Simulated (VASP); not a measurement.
Here is the system:

```
CELL_PARAMETERS angstrom
      0.00000     1.75634     1.75634
      1.75634     0.00000     1.75634
      1.75634     1.75634     0.00000
ATOMIC_POSITIONS crystal
  Ni 0.00000 0.00000 0.00000
```
Starting moments (μB, in the order of the record's atoms Ni): 0.6.

These are PBE GGA, VASP's PBE PAW potentials (set 64) (plane waves; VASP 6.6.1) values and carry that method's errors. Numerical set-up: 480 eV cut-off, 22×22×22 Γ-centred mesh, first-order Methfessel-Paxton smearing of 0.10 eV, potentials Ni.

Each row applies one change to this cell, which was relaxed at other settings and keeps the small stress of the first row; at a fixed cut-off the stress holds a Pulay part, so it need not integrate to ΔE exactly. Stress is in GPa, positive when the cell is compressed.

```csv
change,ΔE (meV/atom),σxx,σyy,σzz,"largest shear component, with its sign (GPa)",largest force (eV/Å),moment (μB)
none,0.0,0.93,0.93,0.93,0.00,0.000,0.65
isotropic strain of +0.5 %,0.5,-1.98,-1.98,-1.98,0.00,0.000,0.65
isotropic strain of -0.5 %,2.5,4.08,4.08,4.08,0.00,0.000,0.65
isotropic strain of +1.0 %,3.9,-4.67,-4.67,-4.67,0.00,0.000,0.65
isotropic strain of -1.0 %,8.3,7.49,7.49,7.49,0.00,0.000,0.64
isotropic strain of +1.5 %,10.1,-7.15,-7.15,-7.15,0.00,0.000,0.65
isotropic strain of -1.5 %,17.5,11.15,11.15,11.15,0.00,0.000,0.64
isotropic strain of +2.0 %,18.8,-9.44,-9.44,-9.44,0.00,0.000,0.65
isotropic strain of -2.0 %,30.4,15.10,15.10,15.10,0.00,0.000,0.64
isotropic strain of +2.5 %,29.9,-11.54,-11.54,-11.54,0.00,0.000,0.65
isotropic strain of -2.5 %,47.1,19.31,19.31,19.31,0.00,0.000,0.64
isotropic strain of +3.0 %,43.3,-13.47,-13.47,-13.47,0.00,0.000,0.65
isotropic strain of -3.0 %,67.9,23.89,23.89,23.89,0.00,0.000,0.63
```

Failed runs are left out, and for metals the shear rows, which the mesh's noise covers.

The compound is Ni in the fcc structure. The spin order is the one that the start imposed; others were not tried in this run.
